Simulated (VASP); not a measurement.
Output of a VASP run:

OSZICAR:
```
       N       E                     dE             d eps       ncg     rms          rms(c)
DAV:   1     0.359379023853E+03    0.35938E+03   -0.19878E+04  6352   0.164E+03
DAV:   2    -0.138002305973E+01   -0.36076E+03   -0.35047E+03  6168   0.459E+02
DAV:   3    -0.219312211742E+02   -0.20551E+02   -0.20016E+02  7880   0.115E+02
DAV:   4    -0.223450547544E+02   -0.41383E+00   -0.41310E+00  6336   0.157E+01
DAV:   5    -0.223510566489E+02   -0.60019E-02   -0.59984E-02  7424   0.216E+00    0.188E+01
DAV:   6    -0.233679381571E+02   -0.10169E+01   -0.45504E+01  6840   0.695E+01    0.198E+01
DAV:   7    -0.196264553334E+02    0.37415E+01   -0.17988E+01  6512   0.477E+01    0.525E+00
DAV:   8    -0.196834481670E+02   -0.56993E-01   -0.11092E+00  6320   0.585E+00    0.281E+00
DAV:   9    -0.196651222411E+02    0.18326E-01   -0.13854E-01  6696   0.357E+00    0.836E-01
DAV:  10    -0.196656549162E+02   -0.53268E-03   -0.12529E-02  6472   0.780E-01    0.451E-01
DAV:  11    -0.196654515317E+02    0.20338E-03   -0.22587E-03  6920   0.441E-01    0.141E-01
DAV:  12    -0.196654982060E+02   -0.46674E-04   -0.32871E-04  7592   0.164E-01    0.455E-02
DAV:  13    -0.196656147572E+02   -0.11655E-03   -0.34419E-05  6656   0.371E-02    0.158E-02
DAV:  14    -0.196656216216E+02   -0.68644E-05   -0.65118E-06  6760   0.209E-02    0.719E-03
DAV:  15    -0.196656178118E+02    0.38098E-05   -0.89595E-07  6608   0.844E-03    0.205E-03
DAV:  16    -0.196656177042E+02    0.10768E-06   -0.20549E-07  4104   0.346E-03    0.112E-03
DAV:  17    -0.196656178090E+02   -0.10481E-06   -0.26376E-08  3120   0.151E-03    0.631E-04
DAV:  18    -0.196656177634E+02    0.45572E-07   -0.78895E-09  3104   0.796E-04
   1 F= -.19665618E+02 E0= -.19665618E+02  d E =0.000000E+00  mag=     4.9233
```

**OUTCAR**
```
------------------------ aborting loop because EDIFF is reached ----------------------------------------
  FORCE on cell =-STRESS in cart. coord.  units (eV):
  Direction    XX          YY          ZZ          XY          YZ          ZX
  --------------------------------------------------------------------------------------
  Total        0.0224253      0.0224253      0.3866228      0.0000000      0.0000000      0.0000000
  in kB        0.6009636      0.6009634     10.3608826      0.0000000      0.0000000      0.0000000
  external PRESSURE =       3.8542699 kB  Pullay stress =       0.0000000 kB
  volume of cell :       59.79
      direct lattice vectors                 reciprocal lattice vectors
     1.798310135 -3.114764071  0.000000000     0.278038804 -0.160525802  0.000000000
     1.798310135  3.114764071  0.000000000     0.278038804  0.160525802  0.000000000
     0.000000000  0.000000000  5.336807375     0.000000000  0.000000000  0.187377945
 POSITION                                       TOTAL-FORCE (eV/Angst)
 -----------------------------------------------------------------------------------
      0.00000      0.00000      2.66840        -0.000000      0.000000     -0.000000
      0.00000      0.00000      0.00000        -0.000000      0.000000     -0.000000
      1.79831      1.03826      1.33420        -0.000000      0.000000      0.000000
      1.79831     -1.03826      4.00261         0.000000     -0.000000     -0.000000
 -----------------------------------------------------------------------------------
    total drift:                                0.000000      0.000000      0.000000
  FREE ENERGIE OF THE ION-ELECTRON SYSTEM (eV)
  ---------------------------------------------------
  free  energy   TOTEN  =       -19.6656177634 eV

  energy  without entropy=      -19.6656177634  energy(sigma->0) =      -19.66561776

 total charge

# of ion       s       p       d       tot
------------------------------------------
    1        0.309   6.300   5.195  11.804
    2        0.309   6.300   5.195  11.804
    3        1.212   1.560   0.076   2.848
    4        1.212   1.560   0.076   2.848
--------------------------------------------------
tot          3.042  15.720  10.541  29.303

 magnetization (x)

# of ion       s       p       d       tot
------------------------------------------
    1        0.025   0.023   2.456   2.503
    2        0.025   0.023   2.456   2.503
    3       -0.004  -0.095   0.007  -0.092
    4       -0.004  -0.095   0.007  -0.092
--------------------------------------------------
tot          0.042  -0.145   4.925   4.822

 Electric field gradients after diagonalization (V/A^2)
 (convention: |V_zz| > |V_xx| > |V_yy|)
----------------------------------------------------------------------
 ion       V_xx      V_yy      V_zz     asymmetry (V_yy - V_xx)/ V_zz
----------------------------------------------------------------------
   1      22.690    22.682   -45.372       0.000
   2      22.690    22.682   -45.372       0.000
   3     -14.195   -14.195    28.390       0.000
   4     -14.195   -14.195    28.390       0.000
```
(Selected blocks of OUTCAR.)

POSCAR:
```
MnAs
1
    1.7983101352    -3.1147640706    -0.0000000000
    1.7983101352     3.1147640706    -0.0000000000
    0.0000000000    -0.0000000000     5.3368073754
Mn As
2 2
Direct
  0.0000000000   0.0000000000   0.5000000000
  0.0000000000   0.0000000000   0.0000000000
  0.3333330000   0.6666670000   0.2500000000
  0.6666670000   0.3333330000   0.7500000000
```

**Question.** Reconstruct the remaining input files.

**Answer.** This is not unique; one that fits is the input of the run itself, vdW-DF-cx, plane waves, VASP's PBE PAW potentials (set 64).

INCAR:
```
NEDOS=601   ! DOS grid
ENCUT=520
LORBIT=11   ! lm-projected
ALGO=Normal   ! blocked Davidson
LEFG=T
LASPH=T   ! aspherical one-centre terms
LCHARG=T
ISIF=2
LMAXMIX=4   ! l cut-off of mixed one-centre charges
GGA=CX
LUSE_VDW=T
ISMEAR=-5   ! tetrahedra, Bloechl
EDIFF=1E-7
ISPIN=2   ! spin-polarised
LWAVE=F
MAGMOM=2.5 2.5 -0.1 -0.1
SYSTEM=MnAs
NELM=100
LREAL=F
AGGAC=0.0
PREC=Accurate
```

KPOINTS:
```
K-points
0
Gamma
 11 11 7
```

POTCAR, in this order: Mn_pv As (PBE.64 set). Program: vasp_std.

For a metal the tetrahedron method with Blöchl corrections gives inexact stress and forces.

The compound is MnAs in the NiAs type structure. It was relaxed first, which changed the volume by -12 %.
